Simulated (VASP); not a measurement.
Data:

```
CELL_PARAMETERS angstrom
      1.75497    -3.03970     0.00000
      1.75497     3.03970     0.00000
      0.00000     0.00000     5.42416
ATOMIC_POSITIONS crystal
  Tm 0.33333 0.66667 0.25000
  Tm 0.66667 0.33333 0.75000
```

Computed with AM05 GGA, VASP's PBE PAW potentials (set 64) (plane waves; VASP). Settings: 520 eV cut-off, 13×13×8 Γ-centred mesh, tetrahedra with Blöchl corrections, potentials Tm_3.

The 4f electrons are frozen in the core of the lanthanide potential, so 4f levels and their magnetism are missing.

Question: Tabulate the total density of states (states/eV per cell) against energy, up to about 1 eV (eV; zero at the valence-band maximum or, without a gap, the Fermi level).

Answer: 
(E (eV), DOS (states/eV)): (-9.99, 0.00); (-9.80, 0.00); (-9.61, 0.00); (-9.51, 0.00); (-9.32, 0.00); (-9.12, 0.00); (-8.93, 0.00); (-8.83, 0.00); (-8.64, 0.00); (-8.45, 0.00); (-8.25, 0.00); (-8.16, 0.00); (-7.96, 0.00); (-7.77, 0.00); (-7.58, 0.00); (-7.48, 0.00); (-7.29, 0.00); (-7.09, 0.00); (-6.90, 0.00); (-6.81, 0.00); (-6.61, 0.00); (-6.42, 0.00); (-6.23, 0.00); (-6.13, 0.00); (-5.94, 0.00); (-5.74, 0.01); (-5.55, 0.09); (-5.36, 0.13); (-5.26, 0.16); (-5.07, 0.18); (-4.87, 0.22); (-4.68, 0.25); (-4.58, 0.27); (-4.39, 0.30); (-4.20, 0.34); (-4.00, 0.38); (-3.91, 0.40); (-3.72, 0.44); (-3.52, 0.49); (-3.33, 0.55); (-3.23, 0.58); (-3.04, 0.66); (-2.85, 0.76); (-2.65, 0.89); (-2.56, 0.99); (-2.36, 1.47); (-2.17, 1.50); (-1.98, 1.47); (-1.88, 1.40); (-1.69, 1.45); (-1.50, 1.51); (-1.30, 1.79); (-1.21, 1.76); (-1.01, 1.62); (-0.82, 1.98); (-0.62, 1.70); (-0.43, 2.45); (-0.34, 2.64); (-0.14, 3.37); (0.05, 3.39); (0.24, 3.51); (0.34, 1.74); (0.53, 1.50); (0.73, 1.45); (0.92, 1.51); (1.02, 1.75)
Within 2 eV below the Fermi level the largest weight inside VASP's projection spheres is Tm d, then Tm p.

The compound is Tm in the hcp structure. It was relaxed first.
